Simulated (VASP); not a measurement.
Computed with PBE GGA, VASP's PBE PAW potentials (set 64) (plane waves; VASP).

A VASP calculation is set up with these files.

**POSCAR**
```
B31CN31
1
    7.2488848260     0.0000000000     0.0000000000
    0.0000000000     7.2488848260     0.0000000000
   -0.0000000000    -0.0000000000     7.2488848260
B N C
31 31 1
Direct
  0.5000000000   0.0000000000   0.0000000000
  0.7504120000   0.2488770000  -0.0022770000
  0.7502490000   0.0010910000   0.2520100000
  0.0000000000   0.0000000000   0.0000000000
  0.2500000000   0.2500000000   0.0000000000
  0.5030050000   0.5068360000  -0.0033800000
  0.7500000000   0.7500000000   0.0000000000
  0.2500000000   0.0000000000   0.2500000000
  0.4985940000   0.2537470000   0.2536620000
  0.7470110000   0.4957060000   0.2496020000
  0.4976640000   0.0047610000   0.5015910000
  0.7455850000   0.2516380000   0.4996700000
  0.7500000000   0.0000000000   0.7500000000
  0.0000000000   0.5000000000   0.0000000000
  0.2500000000   0.7500000000   0.0000000000
  0.0000000000   0.2500000000   0.2500000000
  0.2498670000   0.4935910000   0.2474470000
  0.4981720000   0.7545390000   0.2469070000
  0.0000000000   0.0000000000   0.5000000000
  0.2523260000   0.2560640000   0.5039560000
  0.7510340000   0.7497990000   0.4972530000
  0.2500000000   0.0000000000   0.7500000000
  0.4986270000   0.2464840000   0.7503290000
  0.7517030000   0.5065430000   0.7479910000
  0.0000000000   0.7500000000   0.2500000000
  0.0000000000   0.5000000000   0.5000000000
  0.2500000000   0.7500000000   0.5000000000
  0.0000000000   0.2500000000   0.7500000000
  0.2500000000   0.5000000000   0.7500000000
  0.5000000000   0.7500000000   0.7500000000
  0.0000000000   0.7500000000   0.7500000000
  0.6186610000   0.1195730000   0.1263150000
  0.8766950000   0.3741440000   0.1282630000
  0.8817800000   0.1294240000   0.3737990000
  0.1250000000   0.1250000000   0.1250000000
  0.3813300000   0.3736620000   0.1210850000
  0.6273690000   0.6263690000   0.1280060000
  0.8750000000   0.8750000000   0.1250000000
  0.3732550000   0.1278990000   0.3692250000
  0.8727150000   0.6282470000   0.3707000000
  0.6303290000   0.1315910000   0.6296600000
  0.8736740000   0.3783460000   0.6295080000
  0.8750000000   0.1250000000   0.8750000000
  0.1250000000   0.6250000000   0.1250000000
  0.3750000000   0.8750000000   0.1250000000
  0.1250000000   0.3750000000   0.3750000000
  0.3800210000   0.6258090000   0.3756460000
  0.6250000000   0.8750000000   0.3750000000
  0.1250000000   0.1250000000   0.6250000000
  0.3784640000   0.3749590000   0.6186750000
  0.6259240000   0.6196460000   0.6189530000
  0.8750000000   0.8750000000   0.6250000000
  0.3750000000   0.1250000000   0.8750000000
  0.6250000000   0.3750000000   0.8750000000
  0.8750000000   0.6250000000   0.8750000000
  0.1250000000   0.8750000000   0.3750000000
  0.1250000000   0.6250000000   0.6250000000
  0.3750000000   0.8750000000   0.6250000000
  0.1250000000   0.3750000000   0.8750000000
  0.3750000000   0.6250000000   0.8750000000
  0.6250000000   0.8750000000   0.8750000000
  0.1250000000   0.8750000000   0.8750000000
  0.5043830000   0.4932730000   0.5006920000
```

**INCAR**
```
LASPH  =  T   # aspherical one-centre terms
PREC  =  Normal
SYSTEM  =  B31CN31
LREAL  =  Auto
LWAVE  =  T
NUPDOWN  =  3
EDIFFG  =  -0.03   # ionic stop
SIGMA  =  0.05   # width (eV)
NELECT  =  253.0
ISMEAR  =  0   # Gaussian
EDIFF  =  1E-5
NELM  =  100
ENCUT  =  400   # plane-wave cut-off (eV)
NSW  =  70   # most ionic steps
LCHARG  =  F
LORBIT  =  10
ISYM  =  0
NELMIN  =  4
ISIF  =  2   # forces and stress, cell fixed
GGA  =  PE   # PBE
ISPIN  =  2   # spin-polarised
IBRION  =  2   # conjugate gradients
MAGMOM  =  63*0.0476
ALGO  =  Fast
```

File KPOINTS:
```
Automatic mesh
0
Gamma
1 1 1
0 0 0
```

POTCAR, in this order: B N C (PBE.64 set). Program: vasp_gam.

Output of the run:

**OUTCAR**
```
 ion  position               nearest neighbor table
   1  0.500  0.000  0.000-  32 1.53  45 1.57  53 1.57  61 1.57
   2  0.750  0.249  0.998-  43 1.55  54 1.57  33 1.60  32 1.63
   3  0.750  0.001  0.252-  48 1.57  32 1.57  38 1.58  34 1.60
   4  0.000  0.000  0.000-  35 1.57  38 1.57  43 1.57  62 1.57
   5  0.250  0.250  0.000-  35 1.57  53 1.57  59 1.57  36 1.57
   6  0.503  0.507  0.997-  60 1.54  37 1.57  54 1.57  36 1.59
   7  0.750  0.750  0.000-  37 1.57  38 1.57  55 1.57  61 1.57
   8  0.250  0.000  0.250-  39 1.55  35 1.57  45 1.57  56 1.57
   9  0.499  0.254  0.254-  39 1.54  36 1.55  32 1.60
  10  0.747  0.496  0.250-  37 1.56  33 1.56  40 1.59
  11  0.498  0.005  0.502-  58 1.57  39 1.59  48 1.61  41 1.62
  12  0.746  0.252  0.500-  41 1.53  42 1.61  34 1.61
  13  0.750  0.000  0.750-  41 1.56  43 1.57  52 1.57  61 1.57
  14  0.000  0.500  0.000-  44 1.57  55 1.57  59 1.57  33 1.58
  15  0.250  0.750  0.000-  44 1.57  45 1.57  60 1.57  62 1.57
  16  0.000  0.250  0.250-  34 1.52  33 1.55  35 1.57  46 1.57
  17  0.250  0.494  0.247-  46 1.55  36 1.58  44 1.59  47 1.63
  18  0.498  0.755  0.247-  45 1.53  48 1.57  47 1.57  37 1.58
  19  0.000  0.000  0.500-  34 1.57  49 1.57  52 1.57  56 1.57
  20  0.252  0.256  0.504-  50 1.51  46 1.57  49 1.59  39 1.61
  21  0.751  0.750  0.497-  40 1.55  48 1.56  52 1.58  51 1.58
  22  0.250  0.000  0.750-  49 1.57  53 1.57  58 1.57  62 1.57
  23  0.499  0.246  0.750-  41 1.54  53 1.55  54 1.59  50 1.59
  24  0.752  0.507  0.748-  51 1.54  42 1.54  55 1.54  54 1.61
...
```

File OSZICAR:
```
...
RMM:   2    -0.526990945310E+03   -0.36171E-03   -0.59732E-03   640   0.212E-01    0.627E-02
RMM:   3    -0.526990966650E+03   -0.21340E-04   -0.84132E-04   643   0.760E-02    0.373E-02
RMM:   4    -0.526990961341E+03    0.53091E-05   -0.15008E-04   640   0.299E-02    0.238E-02
RMM:   5    -0.526990965975E+03   -0.46336E-05   -0.26107E-05   423   0.129E-02
   9 F= -.52699097E+03 E0= -.52699097E+03  d E =-.450218E-01  mag=     3.0000
       N       E                     dE             d eps       ncg     rms          rms(c)
DAV:   1    -0.527002838073E+03   -0.11877E-01   -0.27780E+00   672   0.478E+00    0.374E-01
RMM:   2    -0.527006011392E+03   -0.31733E-02   -0.44850E-02   640   0.591E-01    0.186E-01
RMM:   3    -0.527006340634E+03   -0.32924E-03   -0.65552E-03   645   0.211E-01    0.121E-01
RMM:   4    -0.527006306498E+03    0.34136E-04   -0.13965E-03   649   0.858E-02    0.778E-02
RMM:   5    -0.527006361204E+03   -0.54706E-04   -0.28544E-04   652   0.407E-02    0.299E-02
RMM:   6    -0.527006365055E+03   -0.38515E-05   -0.63262E-05   491   0.169E-02
  10 F= -.52700637E+03 E0= -.52700637E+03  d E =-.153991E-01  mag=     3.0000
       N       E                     dE             d eps       ncg     rms          rms(c)
DAV:   1    -0.527006365820E+03   -0.46165E-05   -0.19224E-04   712   0.399E-02    0.576E-03
RMM:   2    -0.527006365929E+03   -0.10877E-06   -0.38730E-06   385   0.565E-03    0.347E-03
RMM:   3    -0.527006365906E+03    0.23278E-07   -0.31344E-07   226   0.203E-03    0.220E-03
RMM:   4    -0.527006365922E+03   -0.16371E-07   -0.25498E-07   197   0.168E-03
  11 F= -.52700637E+03 E0= -.52700637E+03  d E =-.153999E-01  mag=     3.0000
       N       E                     dE             d eps       ncg     rms          rms(c)
DAV:   1    -0.527011374694E+03   -0.50088E-02   -0.13164E+00   688   0.324E+00    0.243E-01
RMM:   2    -0.527012922690E+03   -0.15480E-02   -0.20557E-02   640   0.399E-01    0.124E-01
RMM:   3    -0.527013053944E+03   -0.13125E-03   -0.31475E-03   648   0.144E-01    0.736E-02
RMM:   4    -0.527013056343E+03   -0.23989E-05   -0.61114E-04   649   0.584E-02    0.444E-02
RMM:   5    -0.527013078906E+03   -0.22563E-04   -0.10869E-04   578   0.252E-02    0.188E-02
RMM:   6    -0.527013080484E+03   -0.15783E-05   -0.24347E-05   424   0.101E-02
  12 F= -.52701308E+03 E0= -.52701308E+03  d E =-.671456E-02  mag=     3.0000
       N       E                     dE             d eps       ncg     rms          rms(c)
DAV:   1    -0.527013188050E+03   -0.10914E-03   -0.37397E-02   752   0.546E-01    0.414E-02
RMM:   2    -0.527013233917E+03   -0.45866E-04   -0.59877E-04   640   0.681E-02    0.211E-02
RMM:   3    -0.527013238253E+03   -0.43363E-05   -0.92437E-05   586   0.245E-02    0.127E-02
RMM:   4    -0.527013238194E+03    0.59088E-07   -0.16313E-05   403   0.973E-03
  13 F= -.52701324E+03 E0= -.52701324E+03  d E =-.687227E-02  mag=     3.0000
       N       E                     dE             d eps       ncg     rms          rms(c)
DAV:   1    -0.527015428541E+03   -0.21903E-02   -0.72702E-01   656   0.240E+00    0.179E-01
RMM:   2    -0.527016229268E+03   -0.80073E-03   -0.11173E-02   640   0.293E-01    0.910E-02
RMM:   3    -0.527016289553E+03   -0.60284E-04   -0.17486E-03   647   0.106E-01    0.542E-02
RMM:   4    -0.527016291534E+03   -0.19811E-05   -0.34516E-04   651   0.431E-02    0.337E-02
RMM:   5    -0.527016303867E+03   -0.12333E-04   -0.65042E-05   501   0.188E-02    0.134E-02
RMM:   6    -0.527016304807E+03   -0.93986E-06   -0.13592E-05   404   0.729E-03
  14 F= -.52701630E+03 E0= -.52701630E+03  d E =-.306661E-02  mag=     3.0000
       N       E                     dE             d eps       ncg     rms          rms(c)
DAV:   1    -0.527016310830E+03   -0.69624E-05   -0.17314E-03   744   0.117E-01    0.902E-03
RMM:   2    -0.527016313158E+03   -0.23282E-05   -0.29441E-05   445   0.151E-02    0.464E-03
RMM:   3    -0.527016313331E+03   -0.17278E-06   -0.41114E-06   378   0.537E-03    0.287E-03
RMM:   4    -0.527016313336E+03   -0.54952E-08   -0.75877E-07   244   0.214E-03
  15 F= -.52701631E+03 E0= -.52701631E+03  d E =-.307514E-02  mag=     3.0000
       N       E                     dE             d eps       ncg     rms          rms(c)
DAV:   1    -0.527017139085E+03   -0.82575E-03   -0.36850E-01   656   0.171E+00    0.122E-01
RMM:   2    -0.527017468986E+03   -0.32990E-03   -0.55466E-03   640   0.207E-01    0.630E-02
RMM:   3    -0.527017481580E+03   -0.12594E-04   -0.86904E-04   646   0.758E-02    0.349E-02
RMM:   4    -0.527017486419E+03   -0.48392E-05   -0.16996E-04   644   0.304E-02    0.219E-02
RMM:   5    -0.527017491543E+03   -0.51241E-05   -0.28909E-05   430   0.132E-02
  16 F= -.52701749E+03 E0= -.52701749E+03  d E =-.117821E-02  mag=     3.0000
       N       E                     dE             d eps       ncg     rms          rms(c)
DAV:   1    -0.527017498634E+03   -0.12215E-04   -0.31545E-03   736   0.158E-01    0.113E-02
RMM:   2    -0.527017501121E+03   -0.24867E-05   -0.44640E-05   482   0.185E-02    0.534E-03
RMM:   3    -0.527017501003E+03    0.11781E-06   -0.60778E-06   382   0.660E-03    0.287E-03
RMM:   4    -0.527017501031E+03   -0.28162E-07   -0.97826E-07   288   0.240E-03
  17 F= -.52701750E+03 E0= -.52701750E+03  d E =-.118769E-02  mag=     3.0000
       N       E                     dE             d eps       ncg     rms          rms(c)
DAV:   1    -0.527017955469E+03   -0.45447E-03   -0.12834E-01   656   0.101E+00    0.791E-02
RMM:   2    -0.527018096216E+03   -0.14075E-03   -0.20441E-03   640   0.126E-01    0.399E-02
RMM:   3    -0.527018105916E+03   -0.96998E-05   -0.31894E-04   647   0.453E-02    0.238E-02
RMM:   4    -0.527018105545E+03    0.37101E-06   -0.63853E-05   526   0.186E-02
  18 F= -.52701811E+03 E0= -.52701811E+03  d E =-.604514E-03  mag=     3.0000
       N       E                     dE             d eps       ncg     rms          rms(c)
DAV:   1    -0.527018109621E+03   -0.37048E-05   -0.23286E-04   712   0.421E-02    0.744E-03
RMM:   2    -0.527018109822E+03   -0.20105E-06   -0.50792E-06   375   0.625E-03    0.478E-03
RMM:   3    -0.527018109876E+03   -0.54100E-07   -0.63764E-07   239   0.229E-03    0.304E-03
RMM:   4    -0.527018109847E+03    0.29173E-07   -0.24545E-07   192   0.168E-03
  19 F= -.52701811E+03 E0= -.52701811E+03  d E =-.608816E-03  mag=     3.0000
       N       E                     dE             d eps       ncg     rms          rms(c)
DAV:   1    -0.527018320804E+03   -0.21093E-03   -0.49364E-02   656   0.628E-01    0.479E-02
RMM:   2    -0.527018372909E+03   -0.52105E-04   -0.72168E-04   640   0.744E-02    0.241E-02
RMM:   3    -0.527018375930E+03   -0.30207E-05   -0.11815E-04   639   0.271E-02    0.132E-02
RMM:   4    -0.527018376484E+03   -0.55367E-06   -0.22752E-05   420   0.111E-02
  20 F= -.52701838E+03 E0= -.52701838E+03  d E =-.266637E-03  mag=     3.0000
       N       E                     dE             d eps       ncg     rms          rms(c)
DAV:   1    -0.527018381946E+03   -0.60164E-05   -0.11198E-03   736   0.941E-02    0.824E-03
RMM:   2    -0.527018383378E+03   -0.14312E-05   -0.18345E-05   396   0.118E-02    0.492E-03
RMM:   3    -0.527018383518E+03   -0.14062E-06   -0.25971E-06   376   0.420E-03    0.309E-03
RMM:   4    -0.527018383529E+03   -0.10630E-07   -0.44919E-07   188   0.178E-03
  21 F= -.52701838E+03 E0= -.52701838E+03  d E =-.273682E-03  mag=     3.0000
       N       E                     dE             d eps       ncg     rms          rms(c)
DAV:   1    -0.527018484764E+03   -0.10125E-03   -0.27992E-02   656   0.469E-01    0.353E-02
RMM:   2    -0.527018514877E+03   -0.30114E-04   -0.42331E-04   640   0.569E-02    0.181E-02
RMM:   3    -0.527018516609E+03   -0.17312E-05   -0.66536E-05   530   0.206E-02    0.993E-03
RMM:   4    -0.527018516896E+03   -0.28724E-06   -0.11795E-05   395   0.827E-03
  22 F= -.52701852E+03 E0= -.52701852E+03  d E =-.133367E-03  mag=     3.0000
```

OUTCAR:
```
------------------------ aborting loop because EDIFF is reached ----------------------------------------
  FORCE on cell =-STRESS in cart. coord.  units (eV):
  Direction    XX          YY          ZZ          XY          YZ          ZX
  --------------------------------------------------------------------------------------
  Total       -1.2175100     -1.1798109     -1.1860256     -5.7016932      5.6131990     -5.7551514
  in kB       -5.1211737     -4.9626013     -4.9887419    -23.9828521     23.6106216    -24.2077118
  external PRESSURE =      -5.0241723 kB  Pullay stress =       0.0000000 kB
  volume of cell :      380.90
      direct lattice vectors                 reciprocal lattice vectors
     7.248884826  0.000000000  0.000000000     0.137952254  0.000000000  0.000000000
     0.000000000  7.248884826  0.000000000     0.000000000  0.137952254  0.000000000
     0.000000000  0.000000000  7.248884826     0.000000000  0.000000000  0.137952254
  FREE ENERGIE OF THE ION-ELECTRON SYSTEM (eV)
  ---------------------------------------------------
  free  energy   TOTEN  =      -527.0185168959 eV

  energy  without entropy=     -527.0185168959  energy(sigma->0) =     -527.01851690

 total charge

# of ion       s       p       d       tot
------------------------------------------
    1        0.667   1.346   0.000   2.012
    2        0.671   1.358   0.000   2.029
    3        0.671   1.358   0.000   2.029
    4        0.670   1.357   0.000   2.026
    5        0.667   1.339   0.000   2.006
    6        0.670   1.357   0.000   2.027
    7        0.667   1.339   0.000   2.007
    8        0.667   1.339   0.000   2.006
    9        0.669   1.259   0.000   1.928
   10        0.670   1.261   0.000   1.931
   11        0.670   1.358   0.000   2.028
   12        0.669   1.261   0.000   1.930
   13        0.667   1.339   0.000   2.006
   14        0.667   1.346   0.000   2.013
   15        0.670   1.360   0.000   2.030
   16        0.671   1.358   0.000   2.028
   17        0.668   1.349   0.000   2.016
   18        0.668   1.349   0.000   2.017
   19        0.667   1.346   0.000   2.013
   20        0.668   1.349   0.000   2.017
   21        0.668   1.349   0.000   2.016
   22        0.671   1.360   0.000   2.030
   23        0.668   1.349   0.000   2.017
   24        0.668   1.349   0.000   2.016
   25        0.667   1.339   0.000   2.006
   26        0.670   1.357   0.000   2.027
   27        0.675   1.368   0.000   2.043
   28        0.667   1.339   0.000   2.006
   29        0.675   1.368   0.000   2.043
   30        0.675   1.368   0.000   2.043
   31        0.671   1.360   0.000   2.030
   32        1.235   2.709   0.000   3.943
   33        1.235   2.710   0.000   3.944
   34        1.235   2.709   0.000   3.944
   35        1.232   2.708   0.000   3.939
   36        1.232   2.688   0.000   3.920
   37        1.232   2.689   0.000   3.921
   38        1.232   2.708   0.000   3.939
   39        1.232   2.689   0.000   3.921
   40        1.232   2.689   0.000   3.921
   41        1.232   2.689   0.000   3.921
   42        1.232   2.688   0.000   3.920
   43        1.232   2.708   0.000   3.939
   44        1.230   2.699   0.000   3.930
   45        1.230   2.700   0.000   3.930
   46        1.223   2.735   0.000   3.958
   47        1.231   2.661   0.000   3.892
   48        1.223   2.735   0.000   3.958
   49        1.230   2.699   0.000   3.930
   50        1.231   2.661   0.000   3.892
   51        1.231   2.661   0.000   3.892
   52        1.230   2.700   0.000   3.930
   53        1.230   2.700   0.000   3.930
   54        1.223   2.735   0.000   3.958
   55        1.230   2.699   0.000   3.930
   56        1.228   2.717   0.000   3.945
   57        1.231   2.709   0.000   3.940
   58        1.231   2.709   0.000   3.940
   59        1.228   2.717   0.000   3.945
   60        1.231   2.709   0.000   3.940
   61        1.228   2.717   0.000   3.945
   62        1.223   2.725   0.000   3.948
   63        0.814   1.614   0.000   2.429
--------------------------------------------------
tot         59.696 127.017   0.000 186.713

 magnetization (x)

# of ion       s       p       d       tot
------------------------------------------
    1        0.001   0.020   0.000   0.021
    2        0.000   0.011   0.000   0.012
    3        0.000   0.011   0.000   0.012
    4        0.001   0.015   0.000   0.015
    5        0.001   0.013   0.000   0.014
    6        0.001   0.015   0.000   0.016
    7        0.001   0.013   0.000   0.014
    8        0.001   0.013   0.000   0.014
    9        0.011   0.055   0.000   0.066
   10        0.011   0.056   0.000   0.067
   11        0.001   0.015   0.000   0.016
   12        0.011   0.055   0.000   0.066
   13        0.001   0.013   0.000   0.014
   14        0.001   0.020   0.000   0.021
   15        0.001   0.013   0.000   0.014
   16        0.000   0.011   0.000   0.012
   17        0.001   0.018   0.000   0.019
   18        0.001   0.018   0.000   0.019
...
```
(Selected blocks of OUTCAR.)

### CONTCAR
```
B31CN31
   1.00000000000000
     7.2488848260000003    0.0000000000000000    0.0000000000000000
     0.0000000000000000    7.2488848260000003    0.0000000000000000
     0.0000000000000000    0.0000000000000000    7.2488848260000003
  B               N               C
    31    31     1
Direct
     0.5010189475580743    0.9982987070400796    0.9977128106922395
     0.7504266220242144    0.2503327159694753    0.9977059536648953
     0.7504010490334121    0.9983190982180910    0.2496829770667188
     0.0017742909645870    0.9988585417500310    0.9983183010588615
     0.2501067837201101    0.2505678947262217    0.9993279529071860
     0.5014128104809368    0.4992453889166119    0.0003891782718166
     0.7500918261127858    0.7505838929164783    0.9992710630623384
     0.2500655147599377    0.9998475961562597    0.2499565663927492
     0.5042437388253092    0.2444768867358828    0.2440638701984456
     0.7563049885075096    0.4967661506604618    0.2435740895234558
     0.5013739755027941    0.0009690244633714    0.4986579751728410
     0.7560735171306033    0.2441993443110104    0.4960614726539114
     0.7501352099720846    0.9997956747796778    0.7500868197163855
     0.0023994924547932    0.4996477494092077    0.9976531162242073
     0.2491612892524104    0.7515469956886622    0.0002155677412341
     0.0023553262159688    0.2503408350542075    0.2496773311888215
     0.2497359271997160    0.4973830537845538    0.2523137470521620
     0.5032064944666556    0.7510605177505291    0.2523294709644517
     0.0023600278152166    0.9982456747030966    0.4990390506687178
     0.2496721983596839    0.2529107012837518    0.4968224386378780
     0.7477201033458498    0.7510051052051294    0.4967782578970485
     0.2491538561037782    0.0008116077571145    0.7509364766813449
     0.5032347138486494    0.2529045952356538    0.7504655490888686
     0.7477338552952587    0.4973877555168232    0.7503331217182685
     0.0007575137289974    0.7505673471019200    0.2499755925458764
     0.9996338440387151    0.4991844495243098    0.4986135971265819
     0.2468795584545053    0.7537956127327907    0.5023035915312061
     0.0007419711498032    0.2505537833348246    0.7499719059558313
     0.2468849009066913    0.5028844379298677    0.7531838795206801
     0.4977465786827102    0.7538010013484198    0.7531925640320555
     0.9998317754269038    0.7515351024546743    0.7509120231002833
     0.6273329739573608    0.1240961577270384    0.1234881498128374
     0.8766491972029340    0.3734307340392544    0.1234106285465911
     0.8766034825590470    0.1240722454477382    0.3727837311186690
     0.1265101617570147    0.1248882387451598    0.1242884582066432
     0.3789491614772739    0.3754716948948898    0.1288179019832078
     0.6251807134209616    0.6219143758740715    0.1287142457850526
     0.8757874392687883    0.8741395183449050    0.1242719446908279
     0.3788602661232773    0.1293629026701295    0.3749210124841008
     0.8712259937378840    0.6217571254545706    0.3748395678108443
     0.6251461696461539    0.1292933461851599    0.6213453530747448
     0.8711894240094040    0.3754137079141210    0.6211221406565218
     0.8758117082269292    0.1248693679935083    0.8735864390525880
     0.1262992403101731    0.6247058782286018    0.1263598885518927
     0.3759627254525080    0.8744057119468039    0.1263500689694928
     0.1251319854995193    0.3753930808977655    0.3748089018803515
     0.3765886693165954    0.6240822611080131    0.3826344387926909
     0.6252570478737538    0.8755656155039071    0.3747991610657420
     0.1262698167145669    0.1269350542283224    0.6241045773295922
     0.3765797964528692    0.3832426646814866    0.6234958973232805
     0.6173817367689461    0.6240830812465403    0.6234622658210757
     0.8737133713686305    0.8743659998095347    0.6240852674490983
     0.3759586311154605    0.1269548521280376    0.8738064981786496
     0.6252727890218072    0.3754141504487324    0.8749338707732700
     0.8737216734600715    0.6246941943138924    0.8737411857192680
     0.1261138413080709    0.8744684937417913    0.3749218808615689
     0.1233145000582593    0.6260727012946569    0.6254806323510135
     0.3745699322233275    0.8773274263724897    0.6254942961690205
     0.1261466426911381    0.3755199141311240    0.8738877063017713
     0.3745712857302794    0.6260762968777502    0.8767175730627189
     0.6251579493172975    0.8744691094038394    0.8739370944229905
     0.1253190356058339    0.8753426626160420    0.8747428485296589
     0.4886329369851793    0.5119621932709493    0.5114080611668659
```

At this cut-off the stress carries a Pulay error, which pulls relaxed volumes low. The cell is charged, with a uniform compensating background. The supercell is sampled at Γ alone, which is coarse: total energies, pressure and levels can be off, energies of defects by several tenths of an eV.

The cell is a supercell with a defect, built from BN (zinc blende): C_B-vac_N, charge -1.
